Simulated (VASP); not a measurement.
These are PBEsol GGA, VASP's PBE PAW potentials (set 64) (plane waves; VASP 6.6.1) values and carry that method's errors.

A VASP calculation is set up with these files.

### INCAR
```
! general
SYSTEM   =  MnNi3
PREC     =  Accurate
ENCUT    =  300   ! plane-wave cut-off (eV)
LREAL    =  F   ! projection in real space or not
LASPH    =  T   ! aspherical one-centre terms

! electronic loop
EDIFF    =  1E-6
NELM     =  100
ALGO     =  Normal   ! blocked Davidson
LMAXMIX  =  4

! smearing
ISMEAR   =  -1   ! Fermi-Dirac
SIGMA    =  0.1   ! width (eV)

! functional
GGA      =  PS   ! PBEsol

! spin
ISPIN    =  2   ! spin-polarised

! ions
ISIF     =  2

! output
LWAVE    =  F
LCHARG   =  F
LORBIT   =  11   ! lm-projected
```

**KPOINTS**
```
Automatic mesh
0
Gamma
6 6 6
0 0 0
```

**POSCAR**
```
MnNi3
1
    3.5434700000     0.0000000000     0.0000000000
    0.0000000000     3.5434700000     0.0000000000
    0.0000000000     0.0000000000     3.5434700000
Mn Ni
1 3
Direct
  0.0000000000   0.0000000000   0.0000000000
  0.0000000000   0.5000000000   0.5000000000
  0.5000000000   0.0000000000   0.5000000000
  0.5000000000   0.5000000000   0.0000000000
```

POTCAR, in this order: Mn_pv Ni (PBE.64 set). Program: vasp_std. The INCAR's line for the spin-polarised start is left out here.

The run wrote:

File OSZICAR:
```
       N       E                     dE             d eps       ncg     rms          rms(c)
DAV:   1     0.237092565198E+03    0.23709E+03   -0.15109E+04  2768   0.135E+03
DAV:   2    -0.204040443758E+02   -0.25750E+03   -0.24508E+03  2406   0.329E+02
DAV:   3    -0.322443742505E+02   -0.11840E+02   -0.11513E+02  2574   0.917E+01
DAV:   4    -0.324048423700E+02   -0.16047E+00   -0.16038E+00  2734   0.104E+01
DAV:   5    -0.324108518600E+02   -0.60095E-02   -0.60094E-02  2874   0.187E+00    0.250E+01
DAV:   6    -0.332943289571E+02   -0.88348E+00   -0.41390E+01  2622   0.976E+01    0.278E+01
DAV:   7    -0.325368482417E+02    0.75748E+00   -0.57817E+01  2784   0.693E+01    0.317E+01
DAV:   8    -0.282660295121E+02    0.42708E+01   -0.11285E+01  2928   0.497E+01    0.760E+00
DAV:   9    -0.284139746633E+02   -0.14795E+00   -0.58564E-01  2588   0.875E+00    0.354E+00
DAV:  10    -0.285036407379E+02   -0.89666E-01   -0.83708E-02  3168   0.313E+00    0.209E+00
DAV:  11    -0.285269707399E+02   -0.23330E-01   -0.51704E-02  3258   0.287E+00    0.112E+00
DAV:  12    -0.285267069687E+02    0.26377E-03   -0.21396E-02  2642   0.179E+00    0.691E-01
DAV:  13    -0.285278923713E+02   -0.11854E-02   -0.29572E-03  2984   0.587E-01    0.190E-01
DAV:  14    -0.285278766981E+02    0.15673E-04   -0.56365E-04  3100   0.250E-01    0.507E-02
DAV:  15    -0.285278838964E+02   -0.71984E-05   -0.46595E-05  2690   0.514E-02    0.376E-02
DAV:  16    -0.285278875211E+02   -0.36247E-05   -0.10143E-05  2632   0.384E-02    0.227E-02
DAV:  17    -0.285278879829E+02   -0.46171E-06   -0.18621E-06  1770   0.228E-02
   1 F= -.28527888E+02 E0= -.28451895E+02  d E =-.151986E+00  mag=     4.4528
```

### OUTCAR
```
------------------------ aborting loop because EDIFF is reached ----------------------------------------
  FORCE on cell =-STRESS in cart. coord.  units (eV):
  Direction    XX          YY          ZZ          XY          YZ          ZX
  --------------------------------------------------------------------------------------
  Total       -1.8703004     -1.8703004     -1.8703004      0.0000000      0.0000000      0.0000000
  in kB      -67.3496996    -67.3496996    -67.3496996      0.0000000      0.0000000      0.0000000
  external PRESSURE =     -67.3496996 kB  Pullay stress =       0.0000000 kB
  volume of cell :       44.49
      direct lattice vectors                 reciprocal lattice vectors
     3.543470000  0.000000000  0.000000000     0.282209247  0.000000000  0.000000000
     0.000000000  3.543470000  0.000000000     0.000000000  0.282209247  0.000000000
     0.000000000  0.000000000  3.543470000     0.000000000  0.000000000  0.282209247
 POSITION                                       TOTAL-FORCE (eV/Angst)
 -----------------------------------------------------------------------------------
      0.00000      0.00000      0.00000         0.000000      0.000000      0.000000
      0.00000      1.77174      1.77174         0.000000      0.000000      0.000000
      1.77174      0.00000      1.77174         0.000000      0.000000      0.000000
      1.77174      1.77174      0.00000         0.000000      0.000000      0.000000
 -----------------------------------------------------------------------------------
    total drift:                               -0.000000      0.000000     -0.000000
  FREE ENERGIE OF THE ION-ELECTRON SYSTEM (eV)
  ---------------------------------------------------
  free  energy   TOTEN  =       -28.5278879829 eV

  energy  without entropy=      -28.3759018496  energy(sigma->0) =      -28.45189492

 total charge

# of ion       s       p       d       tot
------------------------------------------
    1        0.370   6.311   5.014  11.695
    2        0.515   0.523   8.317   9.355
    3        0.515   0.523   8.317   9.355
    4        0.515   0.523   8.317   9.355
--------------------------------------------------
tot          1.914   7.879  29.967  39.760

 magnetization (x)

# of ion       s       p       d       tot
------------------------------------------
    1        0.013   0.020   3.097   3.130
    2       -0.019  -0.027   0.472   0.426
    3       -0.019  -0.027   0.472   0.426
    4       -0.019  -0.027   0.472   0.426
--------------------------------------------------
tot         -0.043  -0.060   4.513   4.410
```
(Selected blocks of OUTCAR.)

At this cut-off the stress carries a Pulay error, which pulls relaxed volumes low. The run has a spin-polarised start. Other spin orders were not tried in this run.

The structure comes from a computed database's MnNi3 entry (Pm-3m); how it stands against other phases isn't given here. The cell was not relaxed at this level.
